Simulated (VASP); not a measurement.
Input:

```yaml
crystal:
  lattice:
    - [1.75617, -3.17305, 0.00000]
    - [1.75617, 3.17305, 0.00000]
    - [0.00000, 0.00000, 5.75338]
  atoms:
    - { symbol: Ho, position: [0.33333, 0.66667, 0.25000] }
    - { symbol: Ho, position: [0.69194, 0.35860, 0.75000] }
```

Level of theory: PBE GGA, VASP's PBE PAW potentials (set 64) (plane waves; VASP). Settings: 400 eV cut-off, 11×11×6 Γ-centred mesh, first-order Methfessel-Paxton smearing of 0.10 eV, potentials Ho_3.

The 4f electrons are frozen in the core of the lanthanide potential, so 4f levels, which can set the real gap, and their magnetism are missing.

Problem. Estimate the energy per atom (σ→0), largest force, band gap (on the k-mesh) with the smallest direct gap where there is one.

Solution. 
The band gap (on the k-mesh) is none (metal, semimetal or under 0.01 eV). The energy per atom (σ→0) comes out as -4.502 eV/atom and the largest force is 0.115 eV/Å.

The absolute energy has meaning only against runs of the same code, potentials and settings.

The compound is Ho in the hcp structure. The cell was not relaxed at this level, atoms are displaced from their ideal sites.
